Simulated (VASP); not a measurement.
Given:

```
CELL_PARAMETERS angstrom
      3.81006     0.00000     0.00000
     -1.90503     3.29961     0.00000
      0.00000     0.00000     5.81169
ATOMIC_POSITIONS crystal
  Mn 0.00000 0.00000 0.00000
  Mn 0.00000 0.00000 0.50000
  As 0.66667 0.33333 0.75000
  As 0.33333 0.66667 0.25000
```

Method: LDA (Ceperley-Alder, Perdew-Zunger), VASP's LDA PAW potentials (set 64) (plane waves; VASP). Numerical set-up: 300 eV cut-off, 8×8×5 Γ-centred mesh, Fermi-Dirac smearing of 0.14 eV, potentials Mn_pv As.

At this cut-off the stress carries a Pulay error, which pulls relaxed volumes low. The run has a spin-polarised start. Other spin orders were not tried in this run.

Q: What does the run give for the cell moment, energy per atom (σ→0), pressure, band gap (on the k-mesh) with the smallest direct gap where there is one?

A: 
The band gap (on the k-mesh) comes out as none (metal, semimetal or under 0.01 eV) and the cell moment comes out as 6.27 μB. The energy per atom (σ→0) is -7.619 eV/atom and the pressure is -17.11 GPa.

Q: Give the moment on each site (PAW-sphere projection).

A: 
```csv
site,moment (μB)
Mn1,3.15
Mn2,3.15
As3,-0.11
As4,-0.11
```

For the total energy, only differences to runs with the same potentials and settings are physical.

The structure comes from a computed database's MnAs entry; how it stands against other phases isn't given here. The cell was scaled from that entry's and not relaxed at this level, so the pressure is that of a scaled cell, not of the compound at rest.
